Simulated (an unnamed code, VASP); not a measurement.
# Ta9Te7Se11 (TaSe1.2Te0.8, 1T polymorph) in two plane-wave programs, part 2 of 3

Aim: how closely do two programs agree when they are given the same cell, functional and k mesh? The cell is invented: As first built, before any earlier steps moved the atoms or strained the cell (in the runner's words): 3x3x1 conventional cells of the TaSe2 type (27 atoms: 11 Se, 7 Te, 9 Ta); Se/Te share their sites, the best of 600 random draws by like-pair counts in two shells; start lattice of TaSe2; atoms moved at random by 0.02 A. It may not be a known or stable phase. Of the first pair: The structure shown is the start of the unnamed-code relaxation below; VASP solves that cell, so the two are compared at the walk's first step.

VASP 6.6.1 and the unnamed code.

So far: Set-up; the unnamed code: relaxation, PBE with D3(BJ).

## 3. VASP: single point, PBE with D3(BJ), start cell, pair 1

Level of this step: PBE with D3(BJ); plane waves and PAW (Se, Te, Ta_pv); invented cell (VASP).

The same cell, functional, mesh and smearing now go to VASP, with its own data sets.

Lines of VASP's logs that name or quote its potential files are left out.

File INCAR:

```
SYSTEM = Ta9Te7Se11
PREC = Accurate
ENCUT = 400
EDIFF = 1E-06
NELM = 120
ISMEAR = 1
SIGMA = 0.15
LREAL = .FALSE.
ALGO = Normal
GGA = PE
IVDW = 12
NBANDS = 124
LASPH = .TRUE.
LORBIT = 11
LWAVE = .FALSE.
LCHARG = .FALSE.
ISIF = 2
GGA_COMPAT = .FALSE.
KPAR = 4
```

File POSCAR:

```
Ta9Te7Se11
1.0
   10.5295400000      0.0000000000      0.0000000000
   -5.2647700000      9.1188500000      0.0000000000
    0.0000000000      0.0000000000      6.5996000000
Se Te Ta
11 7 9
Direct
    0.1114420511      0.5556621723      0.2456209467
    0.2225109370      0.7740011076      0.7501969816
    0.1079339917      0.8875022618      0.2451663737
    0.5574773562      0.1133914913      0.7509546033
    0.4468891892      0.2268926455      0.2491060064
    0.5535130710      0.4462185473      0.7538335657
    0.4450925337      0.8898051838      0.2492575308
    0.8907302808      0.1133914913      0.7545911873
    0.7803016168      0.2236027569      0.2441057034
    0.8882572008      0.4486311322      0.7509546033
    0.7769689075      0.8912308021      0.2501666768
    0.2234137695      0.1140494690      0.7520152737
    0.1089981545      0.2193259018      0.2528941148
    0.2233393549      0.4461088843      0.7486817383
    0.4436306123      0.5518239690      0.2447118007
    0.5586631111      0.7811291994      0.7585308200
    0.7765771135      0.5529205985      0.2480453361
    0.8891540060      0.7795939181      0.7550457603
    0.0043363958      0.0016449443      0.9999090854
    0.0008390917      0.3329367190      0.9988484151
    0.9989021269      0.6663120898      0.9983938421
    0.3320839084      0.9969458868      0.9988484151
    0.3338286143      0.3318400895      0.9971816474
    0.3363409797      0.6656541121      0.0054548761
    0.6672989373      0.0012062925      0.0028789624
    0.6647474057      0.3317304265      0.0004545730
    0.6676005699      0.6685053488      0.9986968907
```

File KPOINTS:

```
Automatic mesh
0
Gamma
3 3 4
0 0 0
```

The projector-augmented-wave data sets are Se, Te and Ta_pv (PBE family, release 64).

Started as:

```console
$ mpirun -np 4 vasp_std
```

Numbers of over 12 decimals in the logs are rounded to 6 here.

Log:

```text
[banner, memory and clock lines left out]
running    4 mpi-ranks, on    1 nodes
 distrk:  each k-point on    1 cores,    4 groups
 distr:  one band on    1 cores,    1 groups

 POSCAR found type information on POSCAR SeTeTa
 POSCAR found :  3 types and      27 ions
|                                                                             |
|               ----> ADVICE to this user running VASP <----                  |
|                                                                             |
|     You have a (more or less) 'large supercell' and for larger cells it     |
|     might be more efficient to use real-space projection operators.         |
|     Therefore, try LREAL= Auto in the INCAR file.                           |
|     Mind: For very accurate calculation, you might also keep the            |
|     reciprocal projection scheme (i.e. LREAL=.FALSE.).                      |
|                                                                             |

 LDA part: xc-table for (Slater+PW92), standard interpolation
 POSCAR, INCAR and KPOINTS ok, starting setup
 FFT: planning ... GRIDC
 FFT: planning ... GRID_SOFT
 FFT: planning ... GRID
 WAVECAR not read
 entering main loop
       N       E                     dE             d eps       ncg     rms          rms(c)
DAV:   1     0.152746785834E+04    0.15275E+04   -0.86241E+04  5352   0.123E+03
DAV:   2    -0.586658133739E+02   -0.15861E+04   -0.15394E+04  5636   0.316E+02
DAV:   3    -0.181367796377E+03   -0.12270E+03   -0.11907E+03  5712   0.793E+01
DAV:   4    -0.186039971956E+03   -0.46722E+01   -0.45967E+01  5592   0.150E+01
DAV:   5    -0.186231063030E+03   -0.19109E+00   -0.19037E+00  6796   0.282E+00    0.505E+01
DAV:   6    -0.179858271297E+03    0.63728E+01   -0.32591E+01  5464   0.146E+01    0.264E+01
DAV:   7    -0.179527484993E+03    0.33079E+00   -0.15032E+01  5708   0.914E+00    0.109E+01
DAV:   8    -0.178615245597E+03    0.91224E+00   -0.45973E+00  6184   0.614E+00    0.345E+00
DAV:   9    -0.178484435638E+03    0.13081E+00   -0.79252E-01  5980   0.251E+00    0.177E+00
DAV:  10    -0.178482116859E+03    0.23188E-02   -0.93226E-02  5864   0.952E-01    0.944E-01
DAV:  11    -0.178481156477E+03    0.96038E-03   -0.22095E-02  5960   0.568E-01    0.629E-01
DAV:  12    -0.178480598680E+03    0.55780E-03   -0.17093E-02  5824   0.450E-01    0.349E-01
DAV:  13    -0.178480860842E+03   -0.26216E-03   -0.24779E-03  5648   0.159E-01    0.182E-01
DAV:  14    -0.178480837395E+03    0.23447E-04   -0.79587E-04  5744   0.872E-02    0.106E-01
DAV:  15    -0.178480886872E+03   -0.49477E-04   -0.31449E-04  6320   0.640E-02    0.426E-02
DAV:  16    -0.178480894906E+03   -0.80339E-05   -0.87426E-05  6176   0.358E-02    0.197E-02
DAV:  17    -0.178480895292E+03   -0.38614E-06   -0.15044E-05  5888   0.146E-02    0.132E-02
DAV:  18    -0.178480895268E+03    0.23661E-07   -0.28318E-06  3848   0.630E-03
   1 F= -.19133015E+03 E0= -.19132908E+03  d E =-.321780E-02
```

OUTCAR, selected parts (step 3):

```text
ion  position               nearest neighbor table
   1  0.111  0.556  0.246-  24 2.59  20 2.60  21 2.61
   2  0.223  0.774  0.750-  22 2.61  21 2.62  24 2.64
   3  0.108  0.888  0.245-  19 2.56  21 2.59  22 2.61
   4  0.557  0.113  0.751-  26 2.58  25 2.62  22 2.63
   5  0.447  0.227  0.249-  26 2.58  23 2.59  22 2.67
   6  0.554  0.446  0.754-  23 2.57  27 2.59  26 2.62
   7  0.445  0.890  0.249-  25 2.60  22 2.60  24 2.60
   8  0.891  0.113  0.755-  20 2.57  25 2.61  19 2.62
   9  0.780  0.224  0.244-  25 2.58  20 2.58  26 2.60
  10  0.888  0.449  0.751-  21 2.57  26 2.62  20 2.65
  11  0.777  0.891  0.250-  25 2.58  27 2.62  19 2.65
  12  0.223  0.114  0.752-  23 2.56  19 2.58  22 2.63  14 3.50  18 3.52
  13  0.109  0.219  0.253-  19 2.59  20 2.63  23 2.66  15 3.51
  14  0.223  0.446  0.749-  20 2.62  24 2.62  23 2.62  12 3.50  16 3.53
  15  0.444  0.552  0.245-  24 2.56  23 2.59  27 2.61  17 3.50  13 3.51
  16  0.559  0.781  0.759-  27 2.57  25 2.57  24 2.60  18 3.49  14 3.53
  17  0.777  0.553  0.248-  26 2.60  21 2.61  27 2.63  15 3.50
  18  0.889  0.780  0.755-  27 2.58  19 2.59  21 2.59  16 3.49  12 3.52
  19  0.004  0.002  1.000-   3 2.56  12 2.58  18 2.59  13 2.59   8 2.62  11 2.65  23 3.47  22 3.48
                            21 3.50  20 3.51  27 3.53  25 3.55
  20  0.001  0.333  0.999-   8 2.57   9 2.58   1 2.60  14 2.62  13 2.63  10 2.65  25 3.50  19 3.51
                            23 3.51  24 3.52  21 3.52  26 3.53
  21  0.999  0.666  0.998-  10 2.57  18 2.59   3 2.59   1 2.61  17 2.61   2 2.62  22 3.49  27 3.50
                            19 3.50  20 3.52  26 3.52  24 3.56
  22  0.332  0.997  0.999-   7 2.60   3 2.61   2 2.61  12 2.63   4 2.63   5 2.67  19 3.48  21 3.49
                            25 3.51  24 3.51  26 3.51  23 3.52
  23  0.334  0.332  0.997-  12 2.56   6 2.57  15 2.59   5 2.59  14 2.62  13 2.66  19 3.47  26 3.49
                            24 3.50  20 3.51  22 3.52  27 3.53
  24  0.336  0.666  0.005-  15 2.56   1 2.59  16 2.60   7 2.60  14 2.62   2 2.64  27 3.47  23 3.50
                            25 3.51  22 3.51  20 3.52  21 3.56
  25  0.667  0.001  0.003-  16 2.57   9 2.58  11 2.58   7 2.60   8 2.61   4 2.62  26 3.49  20 3.50
                            27 3.50  22 3.51  24 3.51  19 3.55
  26  0.665  0.332  0.000-   5 2.58   4 2.58  17 2.60   9 2.60  10 2.62   6 2.62  23 3.49  25 3.49
                            22 3.51  21 3.52  27 3.53  20 3.53
  27  0.668  0.669  0.999-  16 2.57  18 2.58   6 2.59  15 2.61  11 2.62  17 2.63  24 3.47  21 3.50
                            25 3.50  19 3.53  23 3.53  26 3.53

  LATTYP: Found a hexagonal cell.
 ALAT       =    10.5295400000
 C/A-ratio  =     0.6267700203

 Subroutine GETGRP returns: Found  1 space group operations
 (whereof  1 operations were pure point group operations)

The static configuration has the point symmetry C_1 .

 Found     19 irreducible k-points:

   k-points           NKPTS =     19   k-points in BZ     NKDIM =     19   number of bands    NBANDS=    124

   dimension x,y,z NGX =    70 NGY =   70 NGZ =   48
   dimension x,y,z NGXF=   140 NGYF=  140 NGZF=   96

   ENCUT  =  400.0 eV  29.40 Ry    5.42 a.u.  17.17 17.17 10.76*2*pi/ulx,y,z

   NELECT =     207.0000    total number of electrons

 k-points in reciprocal lattice and weights: Automatic mesh
   0.00000000  0.00000000  0.00000000       0.028
   0.33333333  0.00000000  0.00000000       0.056
   0.00000000  0.33333333  0.00000000       0.056
  -0.33333333  0.33333333  0.00000000       0.056
   0.33333333  0.33333333  0.00000000       0.056
   0.00000000  0.00000000  0.25000000       0.056
   0.33333333  0.00000000  0.25000000       0.056
   0.00000000  0.33333333  0.25000000       0.056
  -0.33333333  0.33333333  0.25000000       0.056
[...]
-0.33333333  0.33333333  0.50000000       0.056
   0.33333333  0.33333333  0.50000000       0.056

 average (electrostatic) potential at core
       1 -52.8870       2 -52.8915       3 -52.8775       4 -52.8605       5 -52.8921
       6 -52.9112       7 -52.8681       8 -52.8927       9 -52.9043      10 -52.8541
      11 -52.8619      12 -88.8482      13 -88.8200      14 -88.8105      15 -88.8732
      16 -88.8393      17 -88.8148      18 -88.8532      19 -37.5614      20 -37.7587
      21 -37.7503      22 -37.9330      23 -37.4322      24 -37.5834      25 -37.8812
      26 -37.9018      27 -37.4674

 E-fermi :   5.7532

 k-point     1 :       0.0000    0.0000    0.0000
  band No.  band energies     occupation
    ...
    101       5.0218      2.00000
    102       5.0961      2.00000
    103       5.1136      2.00000
    104       5.4840      2.02928
    105       5.7808      0.69379
    106       5.8017      0.48305
    107       6.0727     -0.01026
    108       6.0865     -0.00731
    109       6.8656     -0.00000
    110       6.8755     -0.00000
    ...

 k-point     2 :       0.3333    0.0000    0.0000
  band No.  band energies     occupation
    ...
    102       5.4863      2.03048
    103       5.6097      2.04000
    104       5.6554      1.88394
    105       5.7420      1.12604
    106       5.7624      0.89580
    107       6.4208     -0.00000
    108       6.5269     -0.00000
    109       6.5783     -0.00000
    110       6.8284     -0.00000
    111       6.8424     -0.00000
    ...

 k-point     3 :       0.0000    0.3333    0.0000
  band No.  band energies     occupation
    ...
    101       5.2151      2.00000
    102       5.5065      2.04207
    103       5.6207      2.01676
    104       5.6310      1.98724
    105       5.7248      1.31392
    106       5.8112      0.39609
    107       6.3804     -0.00000
    108       6.5789     -0.00000
    109       6.6198     -0.00000
    110       6.7911     -0.00000
    ...

 Edisp (eV)  -12.84926

  Total      23.87633    26.63109    45.90758    -0.14106     2.00339     0.29370
  in kB      60.36860    67.33370   116.07212    -0.35665     5.06534     0.74258
  external pressure =       81.26 kB  Pullay stress =        0.00 kB

  energy-cutoff  :      400.00
  volume of cell :      633.68
      direct lattice vectors                 reciprocal lattice vectors
    10.529540000  0.000000000  0.000000000     0.094970910  0.054831475  0.000000000
    -5.264770000  9.118850000  0.000000000     0.000000000  0.109662951  0.000000000
     0.000000000  0.000000000  6.599600000     0.000000000  0.000000000  0.151524335

 POSITION                                       TOTAL-FORCE (eV/Angst)
 -----------------------------------------------------------------------------------
     -1.75200      5.06700      1.62100        -0.069187     -0.048794      0.528183
     -1.73200      7.05800      4.95100        -0.087664      0.374888     -0.164367
     -3.53600      8.09300      1.61800         0.445529      0.075430      0.654733
      5.27300      1.03400      4.95600        -0.065541     -0.207461     -0.232976
      3.51100      2.06900      1.64400         0.174421     -0.644170      0.316339
      3.47900      4.06900      4.97500         0.505603     -0.108744     -0.696368
      0.00200      8.11400      1.64500        -0.066232      0.155297      0.409995
      8.78200      1.03400      4.98000        -0.184843     -0.104929     -0.537419
      7.03900      2.03900      1.61100        -0.253230      0.019342      0.641048
      6.99100      4.09100      4.95600         0.067216     -0.351065     -0.287741
      3.48900      8.12700      1.65100         0.065034     -0.049854      0.309229
      1.75200      1.04000      4.96300         0.440099     -0.632624     -4.561912
     -0.00700      2.00000      1.66900        -0.000815      0.400611      3.672677
      0.00300      4.06800      4.94100        -0.164083      0.083507     -3.785852
      1.76600      5.03200      1.61500         0.157786      0.187233      4.758392
      1.77000      7.12300      5.00600        -0.365045      0.083319     -4.852561
      5.26600      5.04200      1.63700         0.131553      0.225956      4.010448
      5.25800      7.10900      4.98300         0.189491     -0.059266     -4.657107
      0.03700      0.01500      6.59900        -1.251052     -0.460641      1.394868
     -1.74400      3.03600      6.59200        -1.677806      0.065461      0.001389
      7.01000      6.07600      6.58900         2.049869     -0.018192      0.141291
     -1.75200      9.09100      6.59200         0.882060     -0.307907      1.056353
      1.76800      3.02600      6.58100         1.352780     -0.011506      0.528796
      0.03700      6.07000      0.03600        -2.417360      1.174106      0.663181
      7.02000      0.01100      0.01900        -0.064228      1.406379      1.221933
      5.25300      3.02500      0.00300        -0.000190     -1.104779     -1.343036
      3.51000      6.09600      6.59100         0.205834     -0.141597      0.810486
 -----------------------------------------------------------------------------------
    total drift:                                0.000011      0.000142      0.000535

  FREE ENERGIE OF THE ION-ELECTRON SYSTEM (eV)
  ---------------------------------------------------
  free  energy   TOTEN  =      -191.3301528482 eV

  energy  without entropy=     -191.3269350517  energy(sigma->0) =     -191.32908025

 total charge
# of ion       s       p       d       tot
------------------------------------------
    1        1.471   2.362   0.056   3.889
    2        1.473   2.348   0.054   3.875
    3        1.469   2.371   0.058   3.898
    4        1.471   2.357   0.054   3.883
    5        1.472   2.355   0.056   3.883
    6        1.470   2.368   0.059   3.897
    7        1.471   2.361   0.055   3.886
    8        1.470   2.367   0.058   3.895
    9        1.472   2.369   0.058   3.898
   10        1.471   2.359   0.054   3.884
   11        1.471   2.356   0.054   3.880
   12        1.385   2.122   0.090   3.597
   13        1.384   2.098   0.081   3.564
   14        1.383   2.106   0.083   3.573
   15        1.386   2.122   0.091   3.598
   16        1.385   2.130   0.091   3.607
   17        1.385   2.110   0.083   3.578
   18        1.386   2.124   0.089   3.599
   19        0.311   6.200   2.457   8.968
   20        0.304   6.188   2.375   8.868
   21        0.308   6.192   2.385   8.885
   22        0.295   6.172   2.309   8.776
   23        0.314   6.208   2.510   9.032
   24        0.311   6.198   2.448   8.957
   25        0.303   6.186   2.338   8.827
   26        0.302   6.184   2.329   8.814
   27        0.316   6.206   2.506   9.029
--------------------------------------------------
tot         28.640  96.521  22.880 148.041

[... 3 further parts left out ...]
```

The run ends at a pressure of 8.13 GPa, with forces up to 4.9 eV/Å.

## 4. Differences

Known differences besides the potentials themselves: the data sets hold 405 valence electrons in the unnamed code (on its default PAW (the set named soft_2) files) and 207 in VASP; the cutoff is 420 eV in the unnamed code and 400 eV in VASP. Total energies have different zeros and are not compared.

Forces on 7 of the 27 atoms, those with the largest forces and the largest differences (eV/Å; atoms numbered as in POSCAR):

```tsv
atom	unnamed code x, y, z	VASP x, y, z
Te12	0.432, -0.636, -4.528	0.440, -0.633, -4.562
Te13	0.000, 0.395, 3.635	-0.001, 0.401, 3.673
Te14	-0.168, 0.080, -3.754	-0.164, 0.084, -3.786
Te15	0.159, 0.188, 4.719	0.158, 0.187, 4.758
Te16	-0.359, 0.086, -4.810	-0.365, 0.083, -4.853
Te17	0.137, 0.232, 3.990	0.132, 0.226, 4.010
Te18	0.190, -0.060, -4.635	0.189, -0.059, -4.657
```

The forces differ by 16 meV/Å r.m.s., which is 1.1 % of the r.m.s. force of 1.437 eV/Å (both taken over all components).

## 5. The unnamed code: relaxation, PBE with D3(BJ)

This run makes the geometry at which the two programs are then compared. The cell compared in this pair holds 622.10 Å³, against 633.68 Å³ for the pair before.

The structure compared here is the end of the unnamed-code relaxation.

This is the run of step 2 again, met here at its other cell.

(Part 2 of 3 ends here.)

[Lines on the potential files, build, host, timing and source positions are cut from VASP's logs without a mark.]

[Logs are printed without paths, hosts, clocks, repeated set-up lines and the standing remarks that a program may print on its own settings, such as how far it seeks lower states.]

[Hosts, paths, dates, database ids (printed as entryN), source tags and the programs' standing remarks are cut or masked in the printed files.]

[VASP runs that did not converge can be left out without a line of their own.]
